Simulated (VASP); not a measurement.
These are PBE GGA, VASP's PBE PAW potentials (set 64) (plane waves; VASP 6.6.1) values and carry that method's errors.

VASP ran on this input.

**KPOINTS**
```
Automatic mesh
0
Gamma
9 9 1
0 0 0
```

File POSCAR:
```
ZrN(100) slab
1
    3.2496309098     0.0000000000     0.0000000000
    0.0000000000     3.2496309098     0.0000000000
    0.0000000000     0.0000000000    24.2426724996
Zr N
4 4
Direct
  0.0000000000   0.5000000000   0.3623450634
  0.5000000000   0.0000000000   0.4540702608
  0.0000000000   0.5000000000   0.5459297392
  0.5000000000   0.0000000000   0.6376549366
  0.0000000000   0.5000000000   0.4508381083
  0.5000000000   0.0000000000   0.3560055578
  0.0000000000   0.5000000000   0.6439944422
  0.5000000000   0.0000000000   0.5491618917
```

### INCAR
```
SYSTEM = ZrN(100) slab
PREC = Normal
ENCUT = 450
EDIFF = 1E-6
NELM = 100
ALGO = Normal
LREAL = .FALSE.
LASPH = .TRUE.
ISMEAR = 1
SIGMA = 0.1
GGA = PE
LMAXMIX = 4
LWAVE = .FALSE.
LCHARG = .FALSE.
NELMIN = 4
LDIPOL = .TRUE.
IDIPOL = 3
DIPOL = 0.5 0.5 0.5
LVHAR = .TRUE.
LORBIT = 11
```

POTCAR, in this order: Zr_sv N (PBE.64 set). Program: vasp_std. Read from the step before: WAVECAR.

Output

### OSZICAR
```
       N       E                     dE             d eps       ncg     rms          rms(c)
DAV:   1    -0.796283410203E+02   -0.79628E+02   -0.20365E-04  1536   0.703E-02    0.162E-02
DAV:   2    -0.796283220720E+02    0.18948E-04   -0.39158E-04  1416   0.102E-01    0.108E-02
DAV:   3    -0.796283154651E+02    0.66069E-05   -0.46542E-05  1216   0.392E-02    0.254E-03
DAV:   4    -0.796283155603E+02   -0.95204E-07   -0.18431E-06  1096   0.634E-03
   1 F= -.79628316E+02 E0= -.79627573E+02  d E =-.222886E-02
```

OUTCAR:
```
------------------------ aborting loop because EDIFF is reached ----------------------------------------
  FORCE on cell =-STRESS in cart. coord.  units (eV):
  Direction    XX          YY          ZZ          XY          YZ          ZX
  --------------------------------------------------------------------------------------
  Total       -4.7996377     -4.7996377     -0.6907580      0.0000000      0.0000000      0.0000000
  in kB      -30.0379626    -30.0379626     -4.3230270      0.0000000      0.0000000      0.0000000
  external PRESSURE =     -21.4663174 kB  Pullay stress =       0.0000000 kB
  volume of cell :      256.01
      direct lattice vectors                 reciprocal lattice vectors
     3.249630910  0.000000000  0.000000000     0.307727255  0.000000000  0.000000000
     0.000000000  3.249630910  0.000000000     0.000000000  0.307727255  0.000000000
     0.000000000  0.000000000 24.242672500     0.000000000  0.000000000  0.041249578
 POSITION                                       TOTAL-FORCE (eV/Angst)
 -----------------------------------------------------------------------------------
      0.00000      1.62482      8.78421        -0.000000      0.000000      0.012427
      1.62482      0.00000     11.00788         0.000000      0.000000     -0.028359
      0.00000      1.62482     13.23480        -0.000000      0.000000      0.028359
      1.62482      0.00000     15.45846         0.000000      0.000000     -0.012427
      0.00000      1.62482     10.92952         0.000000     -0.000000      0.019223
      1.62482      0.00000      8.63053        -0.000000      0.000000      0.024301
      0.00000      1.62482     15.61215        -0.000000     -0.000000     -0.024301
      1.62482      0.00000     13.31315        -0.000000      0.000000     -0.019223
 -----------------------------------------------------------------------------------
    total drift:                                0.000000      0.000000      0.000000
  FREE ENERGIE OF THE ION-ELECTRON SYSTEM (eV)
  ---------------------------------------------------
  free  energy   TOTEN  =       -79.6283155603 eV

  energy  without entropy=      -79.6260867038  energy(sigma->0) =      -79.62757261

 total charge

# of ion       s       p       d       tot
------------------------------------------
    1        2.165   6.011   1.638   9.814
    2        2.155   6.024   1.708   9.886
    3        2.155   6.024   1.708   9.886
    4        2.165   6.011   1.638   9.814
    5        1.250   2.466   0.000   3.716
    6        1.251   2.391   0.000   3.642
    7        1.251   2.391   0.000   3.642
    8        1.250   2.466   0.000   3.716
--------------------------------------------------
tot         13.641  33.784   6.691  54.115
```
(Selected blocks of OUTCAR.)

### OUTCAR
```
 val. band max:        3.1026489793   @ k =   0.4444   0.3333   0.0000

 cond. band min:       3.1372240370   @ k =   0.0000   0.0000   0.0000


 Fermi energy:         3.1363563677

 k-point     1 :       0.0000    0.0000    0.0000
  band No.  band energies     occupation
      1     -46.5658      2.00000
      2     -46.5616      2.00000
      3     -46.3267      2.00000
      4     -46.2229      2.00000
      5     -25.0315      2.00000
      6     -24.9791      2.00000
      7     -24.5505      2.00000
      8     -24.4295      2.00000
      9     -24.4295      2.00000
     10     -24.3769      2.00000
     11     -24.3769      2.00000
     12     -24.2198      2.00000
     13     -24.2198      2.00000
     14     -24.1192      2.00000
     15     -24.0665      2.00000
     16     -24.0665      2.00000
     17     -12.9197      2.00000
     18     -12.6147      2.00000
     19     -11.8640      2.00000
     20     -11.7917      2.00000
     21      -2.3847      2.00000
     22      -2.1522      2.00000
     23      -0.8216      2.00000
     24      -0.6420      2.00000
     25      -0.3845      2.00000
     26      -0.3845      2.00000
     27      -0.3418      2.00000
     28      -0.3418      2.00000
     29      -0.1928      2.00000
     30       0.6023      2.00000
     31       0.7250      2.00000
     32       0.7250      2.00000
     33       0.8098      2.00000
     34       0.8098      2.00000
     35       1.6674      2.00000
     36       2.5723      2.00000
     37       3.1372      0.98531
     38       3.1372      0.98531
     39       3.3761     -0.00362
     40       4.0415     -0.00000

 k-point     2 :       0.1111    0.0000    0.0000
  band No.  band energies     occupation
      1     -46.5590      2.00000
      2     -46.5555      2.00000
      3     -46.3196      2.00000
      4     -46.2216      2.00000
      5     -25.0133      2.00000
      6     -24.9934      2.00000
      7     -24.6431      2.00000
      8     -24.4912      2.00000
...
```

At this cut-off the stress carries a Pulay error, which pulls relaxed volumes low.

The cell is a thin slab with vacuum, built from ZrN (rock salt): (100) face.
